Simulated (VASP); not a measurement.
All values below come from PBE GGA, VASP's PBE PAW potentials (set 64) (plane waves; VASP).

A VASP calculation is set up with these files.

**INCAR**
```
# general
SYSTEM  = Sb2S3
PREC    = Accurate
ENCUT   = 300
LREAL   = Auto
LASPH   = T

# electronic loop
EDIFF   = 1E-6
NELM    = 100
ALGO    = Normal
LMAXMIX = 4

# smearing
ISMEAR  = -1
SIGMA   = 0.05

# functional
GGA     = PE

# ions
IBRION  = 2
NSW     = 50
ISIF    = 2
EDIFFG  = -0.03

# output
LWAVE   = F
LCHARG  = F
```

File POSCAR:
```
Sb2S3
1
   12.0137020000     0.0000000000     0.0000000000
    0.0000000000     3.9143200000     0.0000000000
    0.0000000000     0.0000000000    11.5728850000
Sb S
8 12
Direct
  0.8584270000   0.7542110000   0.4655390000
  0.1404670000   0.2603930000   0.5324370000
  0.6438280000   0.2486750000   0.9629790000
  0.3582780000   0.7500470000   0.0352940000
  0.9686390000   0.2520340000   0.1750230000
  0.0329600000   0.7397660000   0.8241180000
  0.5315250000   0.7497070000   0.6735230000
  0.4675580000   0.2458910000   0.3258440000
  0.8759840000   0.7486370000   0.0600890000
  0.1244810000   0.2424140000   0.9376790000
  0.6254840000   0.2488240000   0.5652690000
  0.3741020000   0.7485690000   0.4390360000
  0.0488910000   0.7569060000   0.3809500000
  0.9516670000   0.2552640000   0.6220290000
  0.4510270000   0.2447150000   0.8786190000
  0.5510860000   0.7540430000   0.1203250000
  0.3009990000   0.2513790000   0.1880670000
  0.6984800000   0.7493450000   0.8126170000
  0.1955830000   0.7506410000   0.6879520000
  0.8005320000   0.2485400000   0.3126100000
```

KPOINTS:
```
kpoints
0
G
1 3 1
```

POTCAR, in this order: Sb S (PBE.64 set). Program: vasp_std.

What VASP printed:

File OUTCAR:
```
 ion  position               nearest neighbor table
   1  0.858  0.754  0.466-  13 2.49  20 2.71  20 2.74  14 2.89  14 2.90
   2  0.140  0.260  0.532-  14 2.49  19 2.71  19 2.77  13 2.84  13 2.86
   3  0.644  0.249  0.963-  15 2.51  18 2.70  18 2.70  16 2.88  16 2.91
   4  0.358  0.750  0.035-  16 2.52  17 2.72  17 2.73  15 2.88  15 2.91
   5  0.969  0.252  0.175-  20 2.57   9 2.61   9 2.63  13 3.22  13 3.24
   6  0.033  0.740  0.824-  19 2.51  10 2.59  10 2.61  14 3.17  14 3.24
   7  0.532  0.750  0.674-  18 2.57  11 2.58  11 2.59  15 3.21  15 3.24
   8  0.468  0.246  0.326-  17 2.56  12 2.60  12 2.62  16 3.22  16 3.26
   9  0.876  0.749  0.060-   5 2.61   5 2.63
  10  0.124  0.242  0.938-   6 2.59   6 2.61
  11  0.625  0.249  0.565-   7 2.58   7 2.59
  12  0.374  0.749  0.439-   8 2.60   8 2.62
  13  0.049  0.757  0.381-   1 2.49   2 2.84   2 2.86   5 3.22   5 3.24
  14  0.952  0.255  0.622-   2 2.49   1 2.89   1 2.90   6 3.17   6 3.24
  15  0.451  0.245  0.879-   3 2.51   4 2.88   4 2.91   7 3.21   7 3.24
  16  0.551  0.754  0.120-   4 2.52   3 2.88   3 2.91   8 3.22   8 3.26
  17  0.301  0.251  0.188-   8 2.56   4 2.72   4 2.73
  18  0.698  0.749  0.813-   7 2.57   3 2.70   3 2.70
  19  0.196  0.751  0.688-   6 2.51   2 2.71   2 2.77
  20  0.801  0.249  0.313-   5 2.57   1 2.71   1 2.74
  LATTYP: Found a simple orthorhombic cell.
 ALAT       =     3.9143200000
 B/A-ratio  =     2.9565505631
 C/A-ratio  =     3.0691670584
 Subroutine PRICEL returns:
 Original cell was already a primitive cell.
 Subroutine GETGRP returns: Found  1 space group operations
The static configuration has the point symmetry C_1 .
The dynamic configuration has the point symmetry C_1 .
 Subroutine INISYM returns: Found  1 space group operations
 Subroutine IBZKPT returns following result:
 Found      2 irreducible k-points:

 Following reciprocal coordinates:
            Coordinates               Weight
  0.000000  0.000000  0.000000      1.000000
  0.000000  0.333333  0.000000      2.000000
   k-points           NKPTS =      2   k-points in BZ     NKDIM =      2   number of bands    NBANDS=     67
   number of dos      NEDOS =    301   number of ions     NIONS =     20
...
```

OSZICAR:
```
...
  12 F= -.87677610E+02 E0= -.87677609E+02  d E =-.180973E-02
       N       E                     dE             d eps       ncg     rms          rms(c)
DAV:   1    -0.876741109509E+02    0.34995E-02   -0.71291E-01   268   0.242E+00    0.517E-01
DAV:   2    -0.876790050700E+02   -0.48941E-02   -0.57290E-02   306   0.740E-01    0.224E-01
DAV:   3    -0.876788593608E+02    0.14571E-03   -0.13188E-03   336   0.130E-01    0.151E-01
DAV:   4    -0.876787601560E+02    0.99205E-04   -0.28498E-04   301   0.532E-02    0.997E-02
DAV:   5    -0.876787469638E+02    0.13192E-04   -0.86870E-05   320   0.293E-02    0.465E-02
DAV:   6    -0.876787489268E+02   -0.19630E-05   -0.59934E-05   325   0.232E-02    0.198E-02
DAV:   7    -0.876787473413E+02    0.15855E-05   -0.14666E-05   304   0.130E-02    0.137E-02
DAV:   8    -0.876787466316E+02    0.70969E-06   -0.43380E-06   269   0.571E-03
  13 F= -.87678747E+02 E0= -.87678746E+02  d E =-.294666E-02
       N       E                     dE             d eps       ncg     rms          rms(c)
DAV:   1    -0.876776400344E+02    0.11073E-02   -0.36129E-01   268   0.175E+00    0.396E-01
DAV:   2    -0.876801472215E+02   -0.25072E-02   -0.29118E-02   328   0.535E-01    0.153E-01
DAV:   3    -0.876800606728E+02    0.86549E-04   -0.64386E-04   344   0.913E-02    0.109E-01
DAV:   4    -0.876800207839E+02    0.39889E-04   -0.12873E-04   320   0.354E-02    0.682E-02
DAV:   5    -0.876800146706E+02    0.61133E-05   -0.31012E-05   328   0.176E-02    0.339E-02
DAV:   6    -0.876800140917E+02    0.57889E-06   -0.28688E-05   328   0.164E-02    0.139E-02
DAV:   7    -0.876800142237E+02   -0.13197E-06   -0.66263E-06   312   0.862E-03
  14 F= -.87680014E+02 E0= -.87680014E+02  d E =-.126759E-02
       N       E                     dE             d eps       ncg     rms          rms(c)
DAV:   1    -0.876780020075E+02    0.20121E-02   -0.35586E-01   268   0.173E+00    0.395E-01
DAV:   2    -0.876804765447E+02   -0.24745E-02   -0.28705E-02   328   0.531E-01    0.151E-01
DAV:   3    -0.876803901258E+02    0.86419E-04   -0.63212E-04   344   0.906E-02    0.107E-01
DAV:   4    -0.876803505034E+02    0.39622E-04   -0.12931E-04   320   0.355E-02    0.671E-02
DAV:   5    -0.876803447834E+02    0.57201E-05   -0.30861E-05   328   0.176E-02    0.330E-02
DAV:   6    -0.876803444186E+02    0.36474E-06   -0.27861E-05   328   0.161E-02    0.136E-02
DAV:   7    -0.876803445096E+02   -0.90997E-07   -0.64518E-06   312   0.854E-03
  15 F= -.87680345E+02 E0= -.87680344E+02  d E =-.159788E-02
       N       E                     dE             d eps       ncg     rms          rms(c)
DAV:   1    -0.876799091707E+02    0.43525E-03   -0.18446E-01   268   0.126E+00    0.261E-01
DAV:   2    -0.876811557649E+02   -0.12466E-02   -0.14575E-02   325   0.379E-01    0.111E-01
DAV:   3    -0.876811211907E+02    0.34574E-04   -0.31890E-04   344   0.640E-02    0.773E-02
DAV:   4    -0.876811037430E+02    0.17448E-04   -0.57127E-05   320   0.236E-02    0.517E-02
DAV:   5    -0.876811005041E+02    0.32389E-05   -0.18614E-05   336   0.137E-02    0.261E-02
DAV:   6    -0.876811013828E+02   -0.87870E-06   -0.13533E-05   352   0.108E-02    0.956E-03
DAV:   7    -0.876811014006E+02   -0.17808E-07   -0.22096E-06   200   0.535E-03
  16 F= -.87681101E+02 E0= -.87681101E+02  d E =-.756891E-03
       N       E                     dE             d eps       ncg     rms          rms(c)
DAV:   1    -0.876788811208E+02    0.22203E-02   -0.46382E-01   268   0.200E+00    0.409E-01
DAV:   2    -0.876820163832E+02   -0.31353E-02   -0.36619E-02   333   0.601E-01    0.177E-01
DAV:   3    -0.876819232330E+02    0.93150E-04   -0.78853E-04   336   0.100E-01    0.125E-01
DAV:   4    -0.876818811273E+02    0.42106E-04   -0.14105E-04   320   0.368E-02    0.831E-02
DAV:   5    -0.876818712150E+02    0.99123E-05   -0.46555E-05   328   0.219E-02    0.422E-02
DAV:   6    -0.876818730160E+02   -0.18011E-05   -0.33987E-05   368   0.169E-02    0.159E-02
DAV:   7    -0.876818731072E+02   -0.91217E-07   -0.53847E-06   312   0.791E-03
  17 F= -.87681873E+02 E0= -.87681873E+02  d E =-.152860E-02
       N       E                     dE             d eps       ncg     rms          rms(c)
DAV:   1    -0.876698298434E+02    0.12043E-01   -0.18530E+00   268   0.399E+00    0.814E-01
DAV:   2    -0.876823766237E+02   -0.12547E-01   -0.14652E-01   333   0.120E+00    0.354E-01
DAV:   3    -0.876819998664E+02    0.37676E-03   -0.31569E-03   336   0.201E-01    0.250E-01
DAV:   4    -0.876818297166E+02    0.17015E-03   -0.56351E-04   320   0.735E-02    0.167E-01
DAV:   5    -0.876817871878E+02    0.42529E-04   -0.18939E-04   328   0.442E-02    0.846E-02
DAV:   6    -0.876817931454E+02   -0.59576E-05   -0.13541E-04   368   0.337E-02    0.321E-02
DAV:   7    -0.876817934924E+02   -0.34705E-06   -0.20857E-05   320   0.155E-02    0.219E-02
DAV:   8    -0.876817934792E+02    0.13260E-07   -0.32620E-06   248   0.549E-03
  18 F= -.87681793E+02 E0= -.87681793E+02  d E =-.144897E-02
       N       E                     dE             d eps       ncg     rms          rms(c)
DAV:   1    -0.876786129674E+02    0.31805E-02   -0.54504E-01   268   0.216E+00    0.444E-01
DAV:   2    -0.876822868155E+02   -0.36738E-02   -0.42670E-02   330   0.650E-01    0.197E-01
DAV:   3    -0.876821741537E+02    0.11266E-03   -0.91385E-04   336   0.108E-01    0.140E-01
DAV:   4    -0.876821201809E+02    0.53973E-04   -0.16535E-04   314   0.398E-02    0.936E-02
DAV:   5    -0.876821061056E+02    0.14075E-04   -0.54996E-05   320   0.237E-02    0.472E-02
DAV:   6    -0.876821063006E+02   -0.19500E-06   -0.40746E-05   376   0.185E-02    0.169E-02
DAV:   7    -0.876821061773E+02    0.12328E-06   -0.67182E-06   312   0.890E-03
  19 F= -.87682106E+02 E0= -.87682106E+02  d E =-.176167E-02
       N       E                     dE             d eps       ncg     rms          rms(c)
DAV:   1    -0.876823011937E+02   -0.19489E-03   -0.12250E-01   268   0.102E+00    0.242E-01
DAV:   2    -0.876831655584E+02   -0.86436E-03   -0.10030E-02   328   0.313E-01    0.864E-02
DAV:   3    -0.876831384971E+02    0.27061E-04   -0.30915E-04   360   0.600E-02    0.597E-02
DAV:   4    -0.876831209247E+02    0.17572E-04   -0.47735E-05   328   0.221E-02    0.359E-02
DAV:   5    -0.876831174168E+02    0.35080E-05   -0.14394E-05   344   0.123E-02    0.172E-02
DAV:   6    -0.876831172445E+02    0.17227E-06   -0.11065E-05   336   0.101E-02    0.956E-03
DAV:   7    -0.876831171679E+02    0.76569E-07   -0.24010E-06   240   0.522E-03
  20 F= -.87683117E+02 E0= -.87683117E+02  d E =-.101099E-02
       N       E                     dE             d eps       ncg     rms          rms(c)
DAV:   1    -0.876830407327E+02    0.76512E-04   -0.39469E-02   268   0.581E-01    0.142E-01
DAV:   2    -0.876833204652E+02   -0.27973E-03   -0.32735E-03   328   0.178E-01    0.477E-02
DAV:   3    -0.876833119769E+02    0.84882E-05   -0.10030E-04   352   0.343E-02    0.324E-02
DAV:   4    -0.876833065488E+02    0.54281E-05   -0.15756E-05   328   0.128E-02    0.195E-02
DAV:   5    -0.876833055633E+02    0.98555E-06   -0.43695E-06   304   0.688E-03
  21 F= -.87683306E+02 E0= -.87683305E+02  d E =-.119939E-02
       N       E                     dE             d eps       ncg     rms          rms(c)
DAV:   1    -0.876835523118E+02   -0.24576E-03   -0.50667E-02   268   0.674E-01    0.148E-01
DAV:   2    -0.876838949821E+02   -0.34267E-03   -0.42811E-03   352   0.206E-01    0.650E-02
DAV:   3    -0.876838860658E+02    0.89163E-05   -0.15380E-04   328   0.420E-02    0.444E-02
DAV:   4    -0.876838798007E+02    0.62651E-05   -0.20736E-05   352   0.145E-02    0.259E-02
DAV:   5    -0.876838778565E+02    0.19442E-05   -0.71886E-06   312   0.869E-03    0.149E-02
DAV:   6    -0.876838781356E+02   -0.27904E-06   -0.54249E-06   312   0.704E-03
  22 F= -.87683878E+02 E0= -.87683878E+02  d E =-.572572E-03
```

### OUTCAR
```
------------------------ aborting loop because EDIFF is reached ----------------------------------------
  FORCE on cell =-STRESS in cart. coord.  units (eV):
  Direction    XX          YY          ZZ          XY          YZ          ZX
  --------------------------------------------------------------------------------------
  Total       -0.4764843     -2.4751905     -4.3059829     -0.0356646     -0.0617651     -0.0111436
  in kB       -1.4027631     -7.2869264    -12.6767542     -0.1049960     -0.1818355     -0.0328066
  external PRESSURE =      -7.1221479 kB  Pullay stress =       0.0000000 kB
  volume of cell :      544.22
      direct lattice vectors                 reciprocal lattice vectors
    12.013702000  0.000000000  0.000000000     0.083238289  0.000000000  0.000000000
     0.000000000  3.914320000  0.000000000     0.000000000  0.255472215  0.000000000
     0.000000000  0.000000000 11.572885000     0.000000000  0.000000000  0.086408877
  FREE ENERGIE OF THE ION-ELECTRON SYSTEM (eV)
  ---------------------------------------------------
  free  energy   TOTEN  =       -87.6838781356 eV

  energy  without entropy=      -87.6838774901  energy(sigma->0) =      -87.68387781

 reached required accuracy - stopping structural energy minimisation
```
(Selected blocks of OUTCAR.)

### CONTCAR
```
Sb2S3
   1.00000000000000
    12.0137020000000003    0.0000000000000000    0.0000000000000000
     0.0000000000000000    3.9143200000000000    0.0000000000000000
     0.0000000000000000    0.0000000000000000   11.5728849999999994
  Sb              S
     8    12
Direct
     0.8603132263583919    0.7497427271900547    0.4674062751596384
     0.1395402748451439    0.2485575097616032    0.5324089679716516
     0.6396677497606538    0.2492221708906180    0.9677107358633813
     0.3601419107572635    0.7486797458714414    0.0324813746467035
     0.9586779552732535    0.2503451778354350    0.1759685797722461
     0.0411417468935040    0.7543950650247856    0.8241228459523160
     0.5413819670350228    0.7487796601914042    0.6761974169836510
     0.4592289808085913    0.2494667919589217    0.3242284314338696
     0.8711870888839726    0.7505454346314161    0.0657211308794327
     0.1287141489143477    0.2539787402696843    0.9341724375562993
     0.6285033418181014    0.2488421114142331    0.5657967046159322
     0.3714539880251495    0.7495647456149809    0.4339830535053019
     0.0477825840712981    0.7505564556588067    0.3775924587380705
     0.9521355566740624    0.2501997127732928    0.6220692937195111
     0.4522659022614989    0.2487353077046607    0.8779007095308748
     0.5476346325334510    0.7494120913357967    0.1219929185672605
     0.3004893767766255    0.2488903173715784    0.1816336516862701
     0.7000176993326253    0.7493110454876177    0.8186263136707528
     0.1996522382140037    0.7507487240213002    0.6815291987585566
     0.8000676307630441    0.2500274649923740    0.3184565009882890
```

**OUTCAR**
```
 val. band max:        3.8952374714   @ k =   0.0000   0.0000   0.0000

 cond. band min:       5.3605524473   @ k =   0.0000   0.0000   0.0000


 Fermi energy:         4.6427585970

 k-point     1 :       0.0000    0.0000    0.0000
  band No.  band energies     occupation
      1      -9.8507      2.00000
      2      -9.7069      2.00000
      3      -9.2714      2.00000
      4      -9.1707      2.00000
      5      -8.8987      2.00000
      6      -8.7864      2.00000
      7      -8.2464      2.00000
      8      -8.0095      2.00000
      9      -7.9689      2.00000
     10      -7.7883      2.00000
     11      -7.7530      2.00000
     12      -7.7064      2.00000
     13      -4.7007      2.00000
     14      -4.5058      2.00000
     15      -4.3304      2.00000
     16      -3.9169      2.00000
     17      -3.5780      2.00000
     18      -3.5200      2.00000
     19      -2.5920      2.00000
     20      -2.2625      2.00000
     21      -0.3386      2.00000
     22      -0.1142      2.00000
     23       0.1141      2.00000
     24       0.2884      2.00000
     25       0.5688      2.00000
     26       0.7272      2.00000
     27       0.7589      2.00000
     28       0.8721      2.00000
     29       0.9379      2.00000
     30       1.2067      2.00000
     31       1.3274      2.00000
     32       1.3584      2.00000
     33       1.4187      2.00000
     34       1.6203      2.00000
     35       1.6531      2.00000
     36       1.8405      2.00000
     37       1.8824      2.00000
     38       2.0224      2.00000
     39       2.0497      2.00000
     40       2.2774      2.00000
     41       2.2919      2.00000
     42       2.7468      2.00000
     43       2.7944      2.00000
     44       2.8490      2.00000
     45       2.8898      2.00000
     46       2.9066      2.00000
     47       2.9981      2.00000
     48       3.0135      2.00000
     49       3.0714      2.00000
     50       3.2205      2.00000
     51       3.5059      2.00000
...
```

Unless said otherwise, spin-orbit coupling is left out, though it shifts the bands of the heavy elements here.

The structure comes from a computed database's Sb2S3 entry, a phase known from measurement. In the starting cell atoms are displaced from their ideal sites. This run relaxes the ions in a fixed cell. The k-mesh is coarse (spacing up to 0.54 per Å, 2π included), so the numbers may not be converged in it. The run is one of a series of settings (EDIFFG = -0.03, IBRION = 2, NSW = 50 against the base run), some of them coarse on purpose.
